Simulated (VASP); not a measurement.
Method: HSEsol screened hybrid, VASP's PBE PAW potentials (set 64) (plane waves; VASP 6.6.1).

The input files of a VASP run:

File KPOINTS:
```
Automatic mesh
0
Gamma
6 6 6
0 0 0
```

### POSCAR
```
HgTe
1
    0.0000000000     3.2937152354     3.2937152354
    3.2937152354     0.0000000000     3.2937152354
    3.2937152354     3.2937152354     0.0000000000
Hg Te
1 1
Direct
  0.0000000000   0.0000000000   0.0000000000
  0.2500000000   0.2500000000   0.2500000000
```

**INCAR**
```
AEXX  =  0.25
ALGO  =  Normal
EDIFF  =  1E-6
ENCUT  =  520
GGA  =  PS
HFSCREEN  =  0.2
ISIF  =  2
ISMEAR  =  0
ISYM  =  3
LASPH  =  .True.
LCHARG  =  .False.
LHFCALC  =  .True.
LMAXMIX  =  6
LREAL  =  .False.
LWAVE  =  .False.
NELM  =  60
PREC  =  Accurate
PRECFOCK  =  Fast
SIGMA  =  0.05
SYSTEM  =  HgTe
```

POTCAR, in this order: Hg Te (PBE.64 set). Program: vasp_std. Read from the step before: WAVECAR.

Output of the run:

**OSZICAR**
```
       N       E                     dE             d eps       ncg     rms          rms(c)
DAV:   1    -0.525164231073E+01   -0.52516E+01   -0.10713E+00   416   0.936E+00    0.920E+00
DAV:   2    -0.525827465930E+01   -0.66323E-02   -0.47233E-02   486   0.247E+00    0.586E+00
DAV:   3    -0.525770195229E+01    0.57271E-03   -0.37515E-03   479   0.710E-01    0.370E+00
DAV:   4    -0.525751100592E+01    0.19095E-03   -0.28683E-04   500   0.175E-01    0.222E+00
DAV:   5    -0.525743731464E+01    0.73691E-04   -0.43105E-05   461   0.594E-02    0.133E+00
DAV:   6    -0.525741899040E+01    0.18324E-04   -0.16167E-05   456   0.345E-02    0.796E-01
DAV:   7    -0.525741446911E+01    0.45213E-05   -0.30321E-06   451   0.175E-02    0.478E-01
DAV:   8    -0.525741395834E+01    0.51077E-06   -0.85930E-07   248   0.966E-03
   1 F= -.52574140E+01 E0= -.52572354E+01  d E =-.357089E-03
```

File OUTCAR:
```
------------------------ aborting loop because EDIFF is reached ----------------------------------------
  FORCE on cell =-STRESS in cart. coord.  units (eV):
  Direction    XX          YY          ZZ          XY          YZ          ZX
  --------------------------------------------------------------------------------------
  Total       -0.9256676     -0.9256676     -0.9256676      0.0000000      0.0000000     -0.0000000
  in kB      -20.7528382    -20.7528382    -20.7528382      0.0000000      0.0000000     -0.0000000
  external PRESSURE =     -20.7528382 kB  Pullay stress =       0.0000000 kB
  volume of cell :       71.46
      direct lattice vectors                 reciprocal lattice vectors
     0.000000000  3.293715235  3.293715235    -0.151804259  0.151804259  0.151804259
     3.293715235  0.000000000  3.293715235     0.151804259 -0.151804259  0.151804259
     3.293715235  3.293715235  0.000000000     0.151804259  0.151804259 -0.151804259
 POSITION                                       TOTAL-FORCE (eV/Angst)
 -----------------------------------------------------------------------------------
      0.00000      0.00000      0.00000         0.000000      0.000000      0.000000
      1.64686      1.64686      1.64686        -0.000000     -0.000000     -0.000000
 -----------------------------------------------------------------------------------
    total drift:                               -0.000011     -0.000013     -0.000005
  FREE ENERGIE OF THE ION-ELECTRON SYSTEM (eV)
  ---------------------------------------------------
  free  energy   TOTEN  =        -5.2574139583 eV

  energy  without entropy=       -5.2570568696  energy(sigma->0) =       -5.25723541

  exchange ACFDT corr.  =         0.00000000  see jH, gK, PRB 81, 115126
```
(Selected blocks of OUTCAR.)

OUTCAR:
```
 val. band max:        1.9558660382   @ k =   0.0000   0.0000   0.0000

 cond. band min:       3.2022816267   @ k =   0.1667   0.0000   0.0000


 Fermi energy:         1.9710938496

 k-point     1 :       0.0000    0.0000    0.0000
  band No.  band energies     occupation
      1     -10.7121      2.00000
      2      -6.1921      2.00000
      3      -6.1921      2.00000
      4      -6.1921      2.00000
      5      -5.7206      2.00000
      6      -5.7205      2.00000
      7       1.6135      2.00000
      8       1.9559      1.33334
      9       1.9559      1.33334
     10       1.9559      1.33332
     11       7.0066      0.00000
     12       7.0066      0.00000
     13       7.0066      0.00000

 k-point     2 :       0.1667    0.0000    0.0000
  band No.  band energies     occupation
      1     -10.5810      2.00000
      2      -6.1598      2.00000
      3      -6.1598      2.00000
      4      -6.1184      2.00000
      5      -5.7228      2.00000
      6      -5.7228      2.00000
      7      -0.3984      2.00000
      8       1.6760      2.00000
      9       1.6760      2.00000
     10       3.2023      0.00000
     11       6.9480      0.00000
     12       7.3811      0.00000
     13       7.3811      0.00000

 k-point     3 :       0.3333    0.0000    0.0000
  band No.  band energies     occupation
      1     -10.3029      2.00000
      2      -6.1031      2.00000
      3      -6.1031      2.00000
      4      -5.8043      2.00000
      5      -5.7156      2.00000
      6      -5.7156      2.00000
      7      -2.4944      2.00000
      8       1.1997      2.00000
      9       1.1997      2.00000
     10       3.3288      0.00000
     11       7.7725      0.00000
     12       7.7725      0.00000
     13       8.4570      0.00000

 k-point     4 :       0.5000    0.0000    0.0000
  band No.  band energies     occupation
      1     -10.1560      2.00000
      2      -6.0805      2.00000
      3      -6.0805      2.00000
...
```

Unless said otherwise, spin-orbit coupling is left out, though it shifts the bands of the heavy elements here.

The compound is HgTe in the zinc blende structure. This cell is one point of a volume scan, at 0.97 of the reference volume. The cell's shape comes from a PBE relaxation. The run finds no gap: the threefold level at Γ (bands 8 to 10) is only partly filled, so the printed "val. band max" and "cond. band min" don't bound a real gap.
